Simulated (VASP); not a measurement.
Method: PBE GGA, VASP's PBE PAW potentials (set 64) (plane waves; VASP 6.6.1).

A VASP calculation is set up with these files.

**KPOINTS**
```
Regular mesh
0
gamma
  10 10 3
0 0 0
```

**POSCAR**
```
BN
2.4726210
  1.0000000000   0.0000000000   0.0000000000
 -0.4999997978   0.8660255656   0.0000000000
  0.0000000000   0.0000000000   2.9457955748
B N
2 2
Direct
  0.6666670000   0.3333330000   0.7500000000
  0.3333330000   0.6666670000   0.2500000000
  0.0000000000   0.0000000000   0.7500000000
  0.0000000000   0.0000000000   0.2500000000
```

### INCAR
```
ALGO = Normal
EDIFF = 1E-6
ENCUT = 400
GGA = PE
ISIF = 2
ISMEAR = -1
LASPH = .TRUE.
LCHARG = .FALSE.
LREAL = .FALSE.
LWAVE = .FALSE.
NELM = 100
PREC = Accurate
SIGMA = 0.01
SYSTEM = BN
```

POTCAR, in this order: B N (PBE.64 set). Program: vasp_std.

Output of the run:

**OUTCAR**
```
 ion  position               nearest neighbor table
   1  0.667  0.333  0.750-   3 1.43   3 1.43   3 1.43
   2  0.333  0.667  0.250-   4 1.43   4 1.43   4 1.43
   3  0.000  0.000  0.750-   1 1.43   1 1.43   1 1.43
   4  0.000  0.000  0.250-   2 1.43   2 1.43   2 1.43
  LATTYP: Found a hexagonal cell.
 ALAT       =     2.4726210000
 C/A-ratio  =     2.9457955748
 Subroutine PRICEL returns:
 Original cell was already a primitive cell.
 Subroutine GETGRP returns: Found 24 space group operations
The static configuration has the point symmetry D_3d.
 The point group associated with its full space group is D_6h.
The dynamic configuration has the point symmetry D_3d.
 Subroutine INISYM returns: Found 24 space group operations
 Subroutine IBZKPT returns following result:
 Found     28 irreducible k-points:

 Following reciprocal coordinates:
            Coordinates               Weight
  0.000000  0.000000  0.000000      1.000000
  0.100000 -0.000000  0.000000      6.000000
  0.200000 -0.000000  0.000000      6.000000
  0.300000  0.000000  0.000000      6.000000
  0.400000 -0.000000  0.000000      6.000000
...
```

File OSZICAR:
```
       N       E                     dE             d eps       ncg     rms          rms(c)
DAV:   1     0.466948734495E+02    0.46695E+02   -0.72411E+03   680   0.990E+02
DAV:   2    -0.354902098340E+02   -0.82185E+02   -0.74410E+02   988   0.223E+02
DAV:   3    -0.389941008088E+02   -0.35039E+01   -0.34879E+01   872   0.490E+01
DAV:   4    -0.390271031685E+02   -0.33002E-01   -0.32987E-01   812   0.536E+00
DAV:   5    -0.390276084964E+02   -0.50533E-03   -0.50516E-03   860   0.652E-01    0.116E+01
DAV:   6    -0.355530420265E+02    0.34746E+01   -0.81766E+00   776   0.227E+01    0.542E+00
DAV:   7    -0.351916839393E+02    0.36136E+00   -0.56727E-01   848   0.612E+00    0.332E+00
DAV:   8    -0.350961259716E+02    0.95558E-01   -0.34414E-01   836   0.445E+00    0.440E-01
DAV:   9    -0.350931936657E+02    0.29323E-02   -0.14328E-02   800   0.101E+00    0.195E-01
DAV:  10    -0.350946143376E+02   -0.14207E-02   -0.14379E-03   840   0.321E-01    0.390E-02
DAV:  11    -0.350947997218E+02   -0.18538E-03   -0.21709E-04   792   0.129E-01    0.317E-02
DAV:  12    -0.350947966808E+02    0.30410E-05   -0.43443E-05   828   0.529E-02    0.451E-03
DAV:  13    -0.350947969393E+02   -0.25848E-06   -0.17644E-06   672   0.123E-02
   1 F= -.35094797E+02 E0= -.35094797E+02  d E =-.128590E-12
```

File OUTCAR:
```
------------------------ aborting loop because EDIFF is reached ----------------------------------------
  FORCE on cell =-STRESS in cart. coord.  units (eV):
  Direction    XX          YY          ZZ          XY          YZ          ZX
  --------------------------------------------------------------------------------------
  Total        3.0700826      3.0700838     -0.6106511      0.0000007     -0.0000000      0.0000000
  in kB      127.5424251    127.5424727    -25.3686736      0.0000298     -0.0000000      0.0000000
  external PRESSURE =      76.5720747 kB  Pullay stress =       0.0000000 kB
  volume of cell :       38.57
      direct lattice vectors                 reciprocal lattice vectors
     2.472621000  0.000000000  0.000000000     0.404429146  0.233497138  0.000000000
    -1.236310000  2.141353000  0.000000000     0.000000000  0.466994466  0.000000000
     0.000000000  0.000000000  7.283836000     0.000000000  0.000000000  0.137290296
  FREE ENERGIE OF THE ION-ELECTRON SYSTEM (eV)
  ---------------------------------------------------
  free  energy   TOTEN  =       -35.0947969393 eV

  energy  without entropy=      -35.0947969393  energy(sigma->0) =      -35.09479694
```
(Selected blocks of OUTCAR.)

At this cut-off the stress carries a Pulay error, which pulls relaxed volumes low.

The structure comes from a computed database's BN entry; how it stands against other phases isn't given here. The cell was not relaxed at this level.
